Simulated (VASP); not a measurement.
OSZICAR of a VASP run on Mn3Si (space group Fm-3m):

File OSZICAR:
```
       N       E                     dE             d eps       ncg     rms          rms(c)
DAV:   1     0.427217500617E+03    0.42722E+03   -0.22499E+04  3628   0.195E+03
DAV:   2    -0.338313529861E+02   -0.46105E+03   -0.45585E+03  3508   0.574E+02
DAV:   3    -0.649246476159E+02   -0.31093E+02   -0.30335E+02  4406   0.156E+02
DAV:   4    -0.655952655867E+02   -0.67062E+00   -0.66723E+00  4036   0.253E+01
DAV:   5    -0.656099158974E+02   -0.14650E-01   -0.14638E-01  4633   0.379E+00    0.296E+01
DAV:   6    -0.547727268082E+02    0.10837E+02   -0.88680E+01  3978   0.959E+01    0.160E+01
DAV:   7    -0.539359019416E+02    0.83682E+00   -0.97313E+00  4083   0.356E+01    0.823E+00
DAV:   8    -0.539938054600E+02   -0.57904E-01   -0.26317E+00  4644   0.167E+01    0.542E+00
DAV:   9    -0.539590397203E+02    0.34766E-01   -0.11186E+00  4771   0.101E+01    0.293E+00
DAV:  10    -0.539444824551E+02    0.14557E-01   -0.12416E-01  4416   0.337E+00    0.818E-01
DAV:  11    -0.539439990712E+02    0.48338E-03   -0.16772E-02  4303   0.120E+00    0.327E-01
DAV:  12    -0.539441856262E+02   -0.18656E-03   -0.19218E-03  4332   0.465E-01    0.166E-01
DAV:  13    -0.539443454224E+02   -0.15980E-03   -0.20979E-04  4200   0.116E-01    0.488E-02
DAV:  14    -0.539443383297E+02    0.70927E-05   -0.10011E-04  4158   0.981E-02    0.185E-02
DAV:  15    -0.539443452440E+02   -0.69143E-05   -0.98092E-06  3682   0.288E-02    0.134E-02
DAV:  16    -0.539443429710E+02    0.22730E-05   -0.27892E-06  2937   0.165E-02    0.451E-03
DAV:  17    -0.539443416636E+02    0.13074E-05   -0.48621E-07  1913   0.746E-03    0.141E-03
DAV:  18    -0.539443417858E+02   -0.12220E-06   -0.14293E-07  1855   0.263E-03
   1 F= -.53944342E+02 E0= -.53943502E+02  d E =-.539443E+02  mag=     1.0000
       N       E                     dE             d eps       ncg     rms          rms(c)
DAV:   1    -0.621998110015E+02   -0.82555E+01   -0.15284E+02  3654   0.162E+02    0.271E+01
DAV:   2    -0.582097957428E+02    0.39900E+01   -0.14759E+02  3943   0.102E+02    0.242E+01
DAV:   3    -0.560297361618E+02    0.21801E+01   -0.65871E+01  4790   0.934E+01    0.240E+01
DAV:   4    -0.539185882950E+02    0.21111E+01   -0.22439E+01  4707   0.418E+01    0.615E+00
DAV:   5    -0.539330089273E+02   -0.14421E-01   -0.70879E-01  4313   0.722E+00    0.302E+00
DAV:   6    -0.539319410690E+02    0.10679E-02   -0.39717E-01  4621   0.371E+00    0.158E+00
DAV:   7    -0.539308924174E+02    0.10487E-02   -0.38330E-02  4256   0.140E+00    0.487E-01
DAV:   8    -0.539312606992E+02   -0.36828E-03   -0.68946E-03  4384   0.598E-01    0.227E-01
DAV:   9    -0.539314299681E+02   -0.16927E-03   -0.90889E-04  4202   0.318E-01    0.696E-02
DAV:  10    -0.539314535012E+02   -0.23533E-04   -0.66826E-05  4751   0.784E-02    0.311E-02
DAV:  11    -0.539314421054E+02    0.11396E-04   -0.12793E-05  3714   0.286E-02    0.145E-02
DAV:  12    -0.539314363794E+02    0.57260E-05   -0.12512E-05  4135   0.231E-02    0.579E-03
DAV:  13    -0.539314300118E+02    0.63676E-05   -0.53774E-06  3503   0.143E-02    0.361E-03
DAV:  14    -0.539314334881E+02   -0.34764E-05   -0.41401E-07  1796   0.766E-03    0.140E-03
DAV:  15    -0.539314333324E+02    0.15570E-06   -0.15944E-07  1773   0.273E-03
   2 F= -.53931433E+02 E0= -.53930437E+02  d E =0.129085E-01  mag=     1.0000
       N       E                     dE             d eps       ncg     rms          rms(c)
DAV:   1    -0.562198417688E+02   -0.22884E+01   -0.40246E+01  3590   0.788E+01    0.141E+01
DAV:   2    -0.545210225294E+02    0.16988E+01   -0.27725E+01  3789   0.491E+01    0.914E+00
DAV:   3    -0.546237699733E+02   -0.10275E+00   -0.13745E+01  4777   0.353E+01    0.989E+00
DAV:   4    -0.540013504249E+02    0.62242E+00   -0.38288E+00  4796   0.203E+01    0.237E+00
DAV:   5    -0.540074186487E+02   -0.60682E-02   -0.29915E-01  4313   0.299E+00    0.111E+00
DAV:   6    -0.539997753609E+02    0.76433E-02   -0.46919E-02  4289   0.172E+00    0.386E-01
DAV:   7    -0.539997179454E+02    0.57416E-04   -0.28283E-03  4060   0.495E-01    0.204E-01
DAV:   8    -0.539999970107E+02   -0.27907E-03   -0.11049E-03  4269   0.310E-01    0.922E-02
DAV:   9    -0.540000258969E+02   -0.28886E-04   -0.23366E-04  4217   0.107E-01    0.265E-02
DAV:  10    -0.540000332487E+02   -0.73518E-05   -0.12805E-05  3875   0.353E-02    0.162E-02
DAV:  11    -0.540000278557E+02    0.53930E-05   -0.71907E-06  3647   0.228E-02    0.562E-03
DAV:  12    -0.540000249269E+02    0.29288E-05   -0.18412E-06  2389   0.133E-02    0.222E-03
DAV:  13    -0.540000254268E+02   -0.49988E-06   -0.39219E-07  1814   0.617E-03
   3 F= -.54000025E+02 E0= -.53999149E+02  d E =-.556836E-01  mag=     1.0000
```

Question: Which electronic solver shows in the log?

Answer: It is blocked Davidson (ALGO = Normal, or the opening steps of other solvers). The INCAR had ALGO = Normal.

Question: How was spin treated?

Answer: Collinear spin (ISPIN = 2): the summary line carries one mag value, 1.00 μB in the cell.

Question: Can the final energy be trusted as converged?

Answer: Self-consistency was reached. It stopped with EDIFF = 1E-6, NELM = 100, NSW = 60 and EDIFFG = -0.02 after 3 ionic steps (r2SCAN meta-GGA, plane waves, VASP's PBE PAW potentials (set 64)). Energy and stress use the plane-wave basis of the starting cell. The run starts and ends ferrimagnetic, with two Mn moments of about -1.14 μB against one of about 3.16 μB; other magnetic orders aren't compared here.

The structure comes from a computed database's Mn3Si entry (Fm-3m); how it stands against other phases isn't given here. This run relaxes it. Symmetry was kept, so distortions that lower it aren't found.
